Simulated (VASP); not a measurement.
The input files of a VASP run:

**INCAR**
```
SYSTEM = HfS2
PREC = Accurate
ENCUT = 400
EDIFF = 1E-6
NELM = 100
ALGO = Normal
LREAL = .FALSE.
LASPH = .TRUE.
ISMEAR = 0
SIGMA = 0.05
GGA = PE
LMAXMIX = 6
LWAVE = .FALSE.
LCHARG = .FALSE.
ISIF = 2
IBRON = 2
NSW = 10
POTIM = 0.5
ISYM = 0
```

### KPOINTS
```
Automatic mesh
0
Gamma
5 5 3
0 0 0
```

File POSCAR:
```
HfS2
1
    1.8513000000    -3.2065450000     0.0000000000
    1.8513000000     3.2065450000     0.0000000000
    0.0000000000     0.0000000000     5.9670000000
Hf S
1 2
Direct
  0.0246131045   0.0402062117   0.0000000000
  0.3333330000   0.6666670000   0.2500000000
  0.6666670000   0.3333330000   0.7500000000
```

POTCAR, in this order: Hf_pv S (PBE.64 set). Program: vasp_std.

Output of the run:

**Question.** Read input and log: which fault does this run have?
(A) the tetrahedron method needs a mesh, and KPOINTS holds a single point
(B) IBRION is misspelt, so VASP ignores the line and takes its default
(C) POTIM is too large for the ionic optimiser
(D) the lattice was typed in bohr, and VASP reads ångström

**Answer.** B, IBRION is misspelt, so VASP ignores the line and takes its default. The run ends without an error. Against the sound run, the energy per atom (σ→0) rises by 0.029 eV/atom; the pressure falls by 3.48 GPa.

To mend it, set IBRION = 2, set NSW = 40, set EDIFFG = -0.01, remove IBRON, remove POTIM, remove ISYM.

The mended run (PBE GGA, plane waves, VASP's PBE PAW potentials (set 64)) converges, and its OSZICAR ends with
```
   9 F= -.22868347E+02 E0= -.22868347E+02  d E =-.151014E-03
```

The compound is HfS2 in the 1T layered structure. The cell was not relaxed at this level, atoms are displaced from their ideal sites.
